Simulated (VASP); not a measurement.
Level: PBEsol GGA, VASP's PBE PAW potentials (set 64) (plane waves; VASP).

VASP ran on this input.

### KPOINTS
```
Automatic mesh
0
gamma
 14 14 14
0 0 0
```

**INCAR**
```
# general
SYSTEM =MnN
PREC   =Accurate
ENCUT  =600
LREAL  =.FALSE.
LASPH  =.TRUE.

# electronic loop
EDIFF  =1E-7
NELM   =100
ALGO   =Normal
LMAXMIX=4

# smearing
ISMEAR =1
SIGMA  =0.1

# functional
GGA    =PS

# spin
ISPIN  =2
MAGMOM =2.5 0.0

# ions
IBRION =2
NSW    =40
ISIF   =3
EDIFFG =-0.01
PSTRESS=10

# output
LWAVE  =.FALSE.
LCHARG =.FALSE.
LORBIT =10
```

POSCAR:
```
MnN
1
    1.4291681717     0.8251308320     2.3338009348
   -1.4291681717     0.8251308320     2.3338009348
    0.0000000000    -1.6502607889     2.3338009630
Mn N
1 1
Direct
  0.7500222945   0.7500222945   0.7500222944
  0.2499777055   0.2499777055   0.2499777056
```

POTCAR, in this order: Mn_pv N (PBE.64 set). Program: vasp_std.

Question: What will the output report for the number of irreducible k-points (NKPTS), number of bands (NBANDS), largest plane-wave count, number of space-group operations, FFT grid (NGX, NGY, NGZ)?

Answer: 
- number of irreducible k-points (NKPTS) = 288
- number of bands (NBANDS) = 14
- largest plane-wave count = 568
- number of space-group operations = 6
- FFT grid (NGX, NGY, NGZ) = 24 × 24 × 24

The structure was generated: MnN was put into the alpha-GeTe type (R3m), which need not be its known phase. This run relaxes it under an external pressure of 1 GPa. Within a loose tolerance it starts and ends as rocksalt (Fm-3m), but the tiny offset in the starting coordinates leaves VASP only the 6 operations of R3m, and so more irreducible k-points than full cubic symmetry would give. Symmetry was kept, so distortions that lower it aren't found.
